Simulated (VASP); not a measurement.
OSZICAR of a VASP run on Pd16:

**OSZICAR**
```
       N       E                     dE             d eps       ncg     rms          rms(c)
DAV:   1    -0.775639405735E+02   -0.77564E+02   -0.18836E-05  1232   0.335E-02    0.301E-02
DAV:   2    -0.775640720783E+02   -0.13150E-03   -0.19456E-04  1280   0.144E-01    0.115E-01
DAV:   3    -0.775639292703E+02    0.14281E-03   -0.10752E-04  1272   0.116E-01    0.351E-03
DAV:   4    -0.775639305454E+02   -0.12751E-05   -0.97036E-06  1200   0.102E-02    0.190E-03
DAV:   5    -0.775639305973E+02   -0.51881E-07   -0.13861E-07   648   0.147E-03
   1 F= -.77563931E+02 E0= -.77553035E+02  d E =-.326872E-01
```

Task: Which electronic solver shows in the log?

Result: It is blocked Davidson (ALGO = Normal, or the opening steps of other solvers). The INCAR had ALGO = Normal.

Task: Can the final energy be trusted as converged?

Result: The run converged. It stopped with EDIFF = 1E-6, NELM = 100 (PBE GGA, plane waves, VASP's PBE PAW potentials (set 64)).

The cell is a thin slab with vacuum, built from Pd (fcc): (100) face.
